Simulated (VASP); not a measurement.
Computed with PBE GGA, VASP's PBE PAW potentials (set 64) (plane waves; VASP 6.6.1).

VASP input:

File KPOINTS:
```
kpoints
0
gamma
1 1 1
```

### INCAR
```
SYSTEM  =  AlC36Si35
PREC  =  Normal; ENCUT  =  400; LREAL  =  Auto
LASPH  =  T; ISYM  =  0; NELECT  =  289.0
EDIFF  =  1E-6; NELM  =  100; NELMIN  =  4
ALGO  =  Fast
ISMEAR  =  0; SIGMA  =  0.05
GGA  =  PE
ISPIN  =  2; MAGMOM  =  72*0.0139; NUPDOWN  =  1
LWAVE  =  T; LCHARG  =  F; LORBIT  =  11
LHYPERFINE  =  T
```

**POSCAR**
```
AlC36Si35
10.1276830
  0.4582470468  -0.7937071926   0.0000000000
  0.4582470468   0.7937071926   0.0000000000
  0.0000000000   0.0000000000   1.0000000405
Si C Al
35 36 1
Cart
  0.9156034151  -0.0003241780   0.9999751783
  0.4580031415   0.7928745081   0.5018933886
  0.1512108239  -0.0887234139   0.7501802816
  0.1536625756   0.0877905275   0.2494501611
  0.6103986109  -0.5291149890   0.0001377644
  0.1543481934   0.2652152135   0.5013926426
  0.3052718307   0.1786520901   0.7497894833
  0.3054181391   0.3526676672   0.2510051266
  0.7637018157  -0.2635306768   0.9999020348
  0.3054029664   0.5288227953   0.5005762336
  0.4572931305   0.4408482876   0.7499491340
  0.4575474795   0.6179328596   0.2505041187
  0.1536437924  -0.2655841200   0.9997975861
  0.6101817367   0.5303824577   0.5015965889
  0.3053330131  -0.3524067853   0.7527494421
  0.3055204782  -0.1749240335   0.2495344546
  0.3053093163   0.0002675910   0.9992622810
  0.4591443763  -0.0887790370   0.7501364921
  0.4570429495   0.0879049285   0.2494696053
  0.4586407091   0.2646591572   0.0000860313
  0.4564516077   0.2652565621   0.5013392881
  0.6133022058   0.1751808179   0.7500365049
  0.6109598279   0.3528001607   0.2510491557
  0.3054348929  -0.5272620652   0.9995590642
  0.7636978008   0.2644329746   0.5012640269
  0.4554651587  -0.6187131947   0.7501564402
  0.4583313619  -0.4409278869   0.2510875685
  0.4573047348  -0.2655534009   0.9998475101
  0.4589109888  -0.2633847783   0.5015633242
  0.6115929861  -0.3529984730   0.7500660912
  0.6116113526  -0.1756912698   0.2504501492
  0.6114502385  -0.0001897780   0.9999280282
  0.6106922524  -0.0007646169   0.5018502289
  0.7633738096  -0.0852479054   0.7504303190
  0.7636053370   0.0877531360   0.2511495730
  0.9159284647   0.0003844106   0.8136200407
  0.0001621371   0.0001365961   0.3131605853
  0.1449955467  -0.0923262691   0.5653244734
  0.1516811583   0.0886405320   0.0601925155
  0.6098407652  -0.5289383537   0.8129492150
  0.6106605926  -0.5293877696   0.3126511930
  0.3054113900   0.1849721398   0.5648919368
  0.3054188089   0.3529948717   0.0618179425
  0.7635419726  -0.2641200780   0.8119197172
  0.7636674466  -0.2641406694   0.3123637360
  0.4585260268   0.4410329871   0.5607474713
  0.4582048312   0.6172055082   0.0614141593
  0.6100735963   0.5288249905   0.8134755806
  0.1527361285  -0.2641174460   0.3124035360
  0.3054600312  -0.3524116092   0.5623372197
  0.3054668906  -0.1769640974   0.0601932095
  0.3051883679   0.0003417052   0.8118014012
  0.3053867742   0.0002110962   0.3037165348
  0.4654721288  -0.0923393651   0.5652332548
  0.4588685018   0.0887607633   0.0601789976
  0.4589897069   0.2649120553   0.8129176793
  0.4585365156   0.2644031735   0.3126271510
  0.6107286513   0.1766448426   0.5613984273
  0.6108286086   0.3525755620   0.0622398979
  0.7635342646   0.2645888545   0.8125114136
  0.3054676511  -0.5288366742   0.3131767801
  0.4582312340  -0.6171623952   0.5615432464
  0.4582832100  -0.4411042366   0.0622767597
  0.4588162405  -0.2649095027   0.8135143223
  0.4583236759  -0.2641311151   0.3123898010
  0.6105266276  -0.3527562842   0.5608277655
  0.6109777382  -0.1763911046   0.0613618606
  0.6108476804   0.0004881152   0.8135608413
  0.6104536332   0.0002243075   0.3130882153
  0.7634486666  -0.0876194693   0.5611657130
  0.7635613147   0.0887574644   0.0619138634
  0.3052018648   0.0000630857   0.5017937070
```

POTCAR, in this order: Si C Al (PBE.64 set). Program: vasp_gam. Read from the step before: WAVECAR.

What will the output report for the largest plane-wave count and the FFT grid (NGX, NGY, NGZ)?

| Property | Value |
|---|---|
| largest plane-wave count | 6857 |
| FFT grid (NGX, NGY, NGZ) | 48 × 48 × 50 |

The cell is a supercell with a defect, built from SiC (4h): Al_Si, charge -2.
